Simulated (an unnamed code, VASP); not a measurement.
# C (amorphous carbon at 2.81 g/cm^3): VASP beside the unnamed code, part 2 of 2

One calculation is typed for both programs; each brings its own data sets. How far apart do they land? Of the first pair: The cell is taken from a series of runs on this material, whose earlier steps may have relaxed, scaled, displaced or heated it; both programs get it as it stands.

VASP 6.6.1 and the unnamed code.

So far. Step 3 (VASP: single point, PBE, pair 1): The run ends at a pressure of 26.47 GPa, with forces up to 5.7 eV/Å.

### Step 6. VASP: single point, PBE, pair 2

Level of this step: PBE; plane waves and PAW (C) (VASP).

The same cell, functional, mesh and smearing now go to VASP, with its own data sets.

INCAR reads:

```
SYSTEM = C
PREC = Accurate
ENCUT = 600
EDIFF = 1E-06
NELM = 120
ISMEAR = -1
SIGMA = 0.025
LREAL = Auto
ALGO = Normal
GGA = PE
NBANDS = 264
LORBIT = 11
LWAVE = .FALSE.
LCHARG = .FALSE.
ISIF = 2
LASPH = .TRUE.
GGA_COMPAT = .FALSE.
EFERMI = MIDGAP
NCORE = 2
```

POSCAR reads:

```
C
1.0
    8.8017000000      0.0000000000      0.0000000000
    0.0000000000      8.8017000000      0.0000000000
    0.0000000000      0.0000000000      8.8017000000
C
96
Direct
    0.0230300000      0.4145100000      0.9758000000
    0.2630300000      0.3969300000      0.4330600000
    0.6692000000      0.7598000000      0.5964300000
    0.3309500000      0.6450800000      0.2703300000
    0.2565700000      0.9661900000      0.2308400000
    0.0671600000      0.2815800000      0.5605500000
    0.8460800000      0.7826700000      0.7925500000
    0.8415700000      0.7449400000      0.2747400000
    0.0027800000      0.6035600000      0.5079700000
    0.1848400000      0.9417700000      0.8498600000
    0.8852200000      0.0787800000      0.4533300000
    0.4586300000      0.1179600000      0.1116100000
    0.0401500000      0.7741300000      0.0741700000
    0.0089800000      0.1625300000      0.8731500000
    0.4280100000      0.0184400000      0.4870900000
    0.0662900000      0.5780900000      0.2463300000
    0.7391800000      0.2595300000      0.8036700000
    0.8060900000      0.4056700000      0.1763800000
    0.3133500000      0.2968900000      0.7703200000
    0.0987100000      0.3835900000      0.4449600000
    0.5424600000      0.6342200000      0.0762700000
    0.9801800000      0.6959900000      0.1995000000
    0.0338100000      0.0288500000      0.4916100000
    0.8816500000      0.5740200000      0.5979100000
    0.7675100000      0.6856400000      0.9112600000
    0.7525600000      0.9972700000      0.4698000000
    0.1685100000      0.5406100000      0.7526400000
    0.7852500000      0.0546900000      0.0239600000
    0.3992100000      0.7374600000      0.5223700000
    0.0725100000      0.2527800000      0.9818200000
[... 60 atom lines left out ...]
    0.3454500000      0.4376400000      0.5580700000
    0.5428600000      0.2473900000      0.1759200000
    0.6688100000      0.9213900000      0.5898100000
    0.7745800000      0.8893900000      0.2361200000
    0.8754800000      0.4528900000      0.0277300000
    0.2110700000      0.8728600000      0.3565000000
```

KPOINTS reads:

```
Automatic mesh
0
Gamma
1 1 1
0 0 0
```

Potentials, in the order of the species: C (PBE family, release 64).

Started as:

```bash
$ mpirun -np 8 vasp_gam
```

Numbers of over 12 decimals in the logs are rounded to 6 here.

Output:

```text
[... set-up lines as in an earlier step ...]
 entering main loop
       N       E                     dE             d eps       ncg     rms          rms(c)
DAV:   1     0.286847440804E+04    0.28685E+04   -0.25198E+05   528   0.167E+03
DAV:   2    -0.594646097688E+03   -0.34631E+04   -0.32393E+04   672   0.361E+02
DAV:   3    -0.853817146050E+03   -0.25917E+03   -0.25060E+03   632   0.954E+01
DAV:   4    -0.860200293431E+03   -0.63831E+01   -0.63370E+01   624   0.159E+01
[...]
DAV:  15    -0.807778999671E+03   -0.53967E-04   -0.61342E-05   584   0.177E-02    0.905E-03
DAV:  16    -0.807779003900E+03   -0.42288E-05   -0.75422E-06   624   0.644E-03    0.482E-03
DAV:  17    -0.807779004738E+03   -0.83802E-06   -0.22473E-06   424   0.331E-03
   1 F= -.80777900E+03 E0= -.80777790E+03  d E =-.221060E-02
```

Parts of OUTCAR (step 6):

```text
  FREE ENERGIE OF THE ION-ELECTRON SYSTEM (eV)
  ---------------------------------------------------
  free  energy   TOTEN  =      -807.7790047379 eV

  energy  without entropy=     -807.7767941393  energy(sigma->0) =     -807.77789944
```

The run ends at a pressure of 22.04 GPa, with forces up to 0.056 eV/Å.

### Step 7. Comparison

What differs besides the data sets and the points named for the pairs above, as far as they apply: the cutoff is 420 eV in the unnamed code and 600 eV in VASP (PREC = Accurate, projectors in real space). Total energies have different zeros and are not compared.

The two programs side by side:

```
              quantity  unnamed  VASP  difference
        pressure (GPa)   22.02  22.04       -0.02
gap on the k mesh (eV)   0.288  0.288      -0.001
```

The largest component of a force difference here is 51 meV/Å. A gap on the mesh is an upper bound, since the band edges may lie between its points.

### Step 8. The unnamed code: relaxation, PBE

The two programs are compared at the cell with which this relaxation starts, whose forces are those of its first step.

The structure compared here is the start of the unnamed-code relaxation; VASP solves that cell, so the two are compared at the walk's first step.

input.yaml reads:

```yaml
crystal:
  lattice:
    - [8.8017, 0.0, 0.0]
    - [0.0, 8.8017, 0.0]
    - [0.0, 0.0, 8.8017]
  atoms:
    - { symbol: C, position: [0.01405, 0.42379, 0.9781] }
    - { symbol: C, position: [0.28494, 0.39126, 0.44504] }
    - { symbol: C, position: [0.66538, 0.77192, 0.58062] }
    - { symbol: C, position: [0.34159, 0.65511, 0.25439] }
    - { symbol: C, position: [0.2451, 0.97178, 0.23947] }
    - { symbol: C, position: [0.07398, 0.27889, 0.55609] }
    - { symbol: C, position: [0.83148, 0.76933, 0.79011] }
    - { symbol: C, position: [0.84145, 0.72552, 0.26095] }
    - { symbol: C, position: [0.99503, 0.62396, 0.51319] }
    - { symbol: C, position: [0.17613, 0.94815, 0.85395] }
    - { symbol: C, position: [0.88636, 0.07589, 0.45236] }
    - { symbol: C, position: [0.45223, 0.11992, 0.11511] }
    - { symbol: C, position: [0.04766, 0.7646, 0.08299] }
    - { symbol: C, position: [0.99928, 0.17081, 0.86418] }
    - { symbol: C, position: [0.43746, 0.02238, 0.48462] }
    - { symbol: C, position: [0.08205, 0.57483, 0.26335] }
    - { symbol: C, position: [0.73794, 0.26939, 0.80599] }
    - { symbol: C, position: [0.7689, 0.42467, 0.14461] }
    - { symbol: C, position: [0.31017, 0.29272, 0.7735] }
    - { symbol: C, position: [0.12906, 0.39469, 0.46307] }
    - { symbol: C, position: [0.54018, 0.64334, 0.06785] }
    - { symbol: C, position: [0.98413, 0.68066, 0.2017] }
    - { symbol: C, position: [0.03294, 0.02159, 0.49514] }
    - { symbol: C, position: [0.86244, 0.57673, 0.58515] }
    - { symbol: C, position: [0.76476, 0.6896, 0.91216] }
    - { symbol: C, position: [0.75599, 0.9878, 0.45529] }
    - { symbol: C, position: [0.17226, 0.54044, 0.75304] }
    - { symbol: C, position: [0.78327, 0.0521, 0.03386] }
    - { symbol: C, position: [0.39825, 0.73423, 0.50742] }
    - { symbol: C, position: [0.05324, 0.26366, 0.9866] }
[... 60 atom lines left out ...]
    - { symbol: C, position: [0.36508, 0.44274, 0.56806] }
    - { symbol: C, position: [0.54893, 0.23591, 0.17904] }
    - { symbol: C, position: [0.67645, 0.93122, 0.5791] }
    - { symbol: C, position: [0.77575, 0.86683, 0.22364] }
    - { symbol: C, position: [0.86276, 0.46456, 0.02149] }
    - { symbol: C, position: [0.20819, 0.86847, 0.35828] }
kpoints:
  mp_grid: { grid: [1, 1, 1] }
hamiltonian:
  xc: pbe
scf:
  occupations: { method: fermi_dirac, width: 0.025 }
output:
  forces: true
relax:
  f_tol: 0.04
  max_steps: 250
```

Started as:

```bash
$ dft run input.yaml --threads 4 --pin off --max-ram 8192MiB --backend cpu --events-out ev --progress --plain --runs-dir out
```

Output:

```text
[...]
Crystal: 96 atoms, lattice volume = 681.867 Å³
Basis set: ecut = 420 eV, 13301 PW (Γ), exchange–correlation on 120×120×120 points (8 copies of the dense FFT grid, shifted against one another)
Bands: 288, of which v1, the nominal top of the filled ones, is band 192 counted from 1 (191 counted from 0)
Symmetry: 1 space group operations
[...]
k-points: 1
[...]
SCF iter   1: F=—  HF=-24003.896968 eV  |F-HF|=—  |Δ(HF+E_count)|=         —  Δρ=1.73e-2  dr2=3.49e0  ethr=1.77e-3  ⟨swp⟩=6.0  Hψ=1278  notcnv=0  defer=49
[...]
- { symbol: C, position: [0.263033, 0.396927, 0.433064] }
    - { symbol: C, position: [0.669201, 0.759795, 0.596427] }
    - { symbol: C, position: [0.330953, 0.645081, 0.270325] }
    - { symbol: C, position: [0.256566, 0.966188, 0.230839] }
    - { symbol: C, position: [0.067160, 0.281579, 0.560548] }
    - { symbol: C, position: [0.846079, 0.782674, 0.792546] }
    - { symbol: C, position: [0.841574, 0.744944, 0.274744] }
[...]
- { symbol: C, position: [0.668813, 0.921385, 0.589812] }
    - { symbol: C, position: [0.774584, 0.889387, 0.236117] }
    - { symbol: C, position: [0.875475, 0.452892, 0.027727] }
    - { symbol: C, position: [0.211070, 0.872862, 0.356499] }
```

It took 1.8 min on 4 threads of Arm Neoverse V2, shared host; peak memory 0.82 GiB.

### Step 9. VASP: single point, PBE, start cell, pair 3

The same cell, functional, mesh and smearing now go to VASP, with its own data sets.

Edit INCAR of step 6 so:

```diff
@@ -2,3 +2,3 @@
 PREC = Accurate
-ENCUT = 600
+ENCUT = 520
 EDIFF = 1E-06
```

POSCAR reads:

```
C
1.0
    8.8017000000      0.0000000000      0.0000000000
    0.0000000000      8.8017000000      0.0000000000
    0.0000000000      0.0000000000      8.8017000000
C
96
Direct
    0.0140541032      0.4237931309      0.9780951407
    0.2849449538      0.3912653237      0.4450390266
    0.6653828238      0.7719190611      0.5806151084
    0.3415931013      0.6551120806      0.2543940375
    0.2451003783      0.9717781792      0.2394651033
    0.0739857073      0.2788893055      0.5560857562
    0.8314757376      0.7693286524      0.7901087290
    0.8414510833      0.7255189338      0.2609495893
    0.9950350500      0.6239590079      0.5131849529
    0.1761250667      0.9481463808      0.8539486690
    0.8863628617      0.0758944295      0.4523557949
    0.4522308190      0.1199200155      0.1151141257
    0.0476612473      0.7646022927      0.0829953304
    0.9992842292      0.1708079121      0.8641853278
    0.4374609450      0.0223820398      0.4846222889
    0.0820523308      0.5748321347      0.2633468534
    0.7379369894      0.2693911403      0.8059920243
    0.7688969176      0.4246679619      0.1446084279
    0.3101673540      0.2927161798      0.7734983015
    0.1290546144      0.3946851176      0.4630696343
    0.5401797380      0.6433416272      0.0678505289
    0.9841280662      0.6806639626      0.2016996717
    0.0329368190      0.0215867389      0.4951429837
    0.8624356658      0.5767294954      0.5851483236
    0.7647613529      0.6896054171      0.9121646955
    0.7559903201      0.9877978118      0.4552870468
    0.1722621766      0.5404410512      0.7530363453
    0.7832691412      0.0521035709      0.0338570958
    0.3982526103      0.7342331595      0.5074247020
    0.0532397151      0.2636649738      0.9866048604
[... 60 atom lines left out ...]
    0.3650772010      0.4427440154      0.5680607155
    0.5489280480      0.2359089721      0.1790449572
    0.6764488678      0.9312178329      0.5791040367
    0.7757478669      0.8668325437      0.2236386153
    0.8627651476      0.4645579831      0.0214844860
    0.2081870548      0.8684685913      0.3582830590
```

KPOINTS is that of step 6.

Started as:

```bash
$ mpirun -np 8 vasp_gam
```

Output:

```text
[... set-up lines as in an earlier step ...]
 entering main loop
       N       E                     dE             d eps       ncg     rms          rms(c)
DAV:   1     0.261245776823E+04    0.26125E+04   -0.23023E+05   528   0.148E+03
DAV:   2    -0.609352587605E+03   -0.32218E+04   -0.30108E+04   672   0.342E+02
DAV:   3    -0.846800606084E+03   -0.23745E+03   -0.22953E+03   632   0.909E+01
DAV:   4    -0.852443936789E+03   -0.56433E+01   -0.56042E+01   616   0.150E+01
[...]
DAV:  18    -0.798512458022E+03   -0.47542E-05   -0.11734E-05   592   0.872E-03    0.801E-03
DAV:  19    -0.798512460562E+03   -0.25397E-05   -0.42601E-06   512   0.495E-03    0.400E-03
DAV:  20    -0.798512460911E+03   -0.34984E-06   -0.10133E-06   360   0.261E-03
   1 F= -.79851246E+03 E0= -.79849689E+03  d E =-.311472E-01
```

Hardware: 8 MPI ranks of AMD EPYC 9R45 (Zen 5), shared host.

Parts of OUTCAR (step 9):

```text
  FREE ENERGIE OF THE ION-ELECTRON SYSTEM (eV)
  ---------------------------------------------------
  free  energy   TOTEN  =      -798.5124609114 eV

  energy  without entropy=     -798.4813137209  energy(sigma->0) =     -798.49688732
```

The run ends at a pressure of 26.47 GPa, with forces up to 5.7 eV/Å.

### Step 10. Side by side

Forces on 10 of the 96 atoms, those with the largest forces and the largest differences (eV/Å; atoms numbered as in POSCAR):

```
atom         unnamed x, y, z            VASP x, y, z
  C7     3.451, 4.553, 0.201     3.465, 4.570, 0.200
  C9   -3.462, -1.014, 2.243   -3.460, -1.000, 2.243
 C39  -2.285, -0.646, -0.792  -2.307, -0.681, -0.794
 C59  -2.140, -1.082, -2.489  -2.140, -1.067, -2.478
 C68     2.320, 2.422, 1.330     2.335, 2.437, 1.321
 C73    3.620, 2.308, -0.668    3.617, 2.305, -0.655
 C80    -2.413, 2.644, 1.256    -2.427, 2.645, 1.258
 C81  -0.037, -0.385, -0.737  -0.076, -0.377, -0.752
 C86    -2.686, 1.263, 1.528    -2.710, 1.263, 1.501
 C87     0.519, 0.889, 0.113     0.556, 0.895, 0.107
```

The forces differ by 12 meV/Å r.m.s., which is 0.9 % of the r.m.s. force of 1.230 eV/Å (both taken over all components).

### Step 11. What came out

| Quantity | Value |
| --- | --- |
| r.m.s. force difference (single point, PBE, pair 1) | 0.92 % of the r.m.s. force |
| r.m.s. force difference (single point, PBE, pair 2) | 14 meV/Å |
| r.m.s. force difference (single point, PBE, start cell, pair 3) | 0.94 % of the r.m.s. force |

What this shows: The r.m.s. force difference is 14 meV/Å (single point, PBE, pair 2), beyond the 12 meV/Å picked in this series as the mark of a large difference. What causes the difference of the single point, PBE, pair 2 pair stays open here. 1 further pair of this series is not shown here. Such differences can come from data sets, numerical settings and the points named under the comparisons, not from the functional's error against experiment.

[Lines on the potential files, build, host, timing and source positions are cut from VASP's logs without a mark.]

[Logs are printed without paths, hosts, clocks, repeated set-up lines and the standing remarks that a program may print on its own settings, such as how far it seeks lower states.]

[Hosts, paths, dates, database ids (printed as entryN), source tags and the programs' standing remarks are cut or masked in the printed files.]

[VASP runs that did not converge can be left out without a line of their own.]
